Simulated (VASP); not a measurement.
A periodic (110) film of CdTe (zinc blende) under biaxial in-plane strain, normal axis and ions relaxed with PBEsol. Gaps from PBEsol in VASP (PAW), over mesh and path in the film cell's folded zone.

Unless said otherwise, spin-orbit coupling is left out, though it shifts the bands of the heavy elements here.

```tsv
strain (%)	gap (eV)
-1	0.615
+0	0.637
+1	0.568
```

Task: Take the slope on the side of compression and predict the gap at -3 %.

Result: The slope is 0.022 eV per cent, which gives 0.637 + (0.022)(-3) = 0.57 eV. The run gave 0.56 eV, -0.01 eV from the line.

The compound is CdTe in the zinc blende structure. Strain is counted from a cubic lattice constant of 6.48 Å, which was not relaxed at this level; the film is strained bulk with no vacuum.
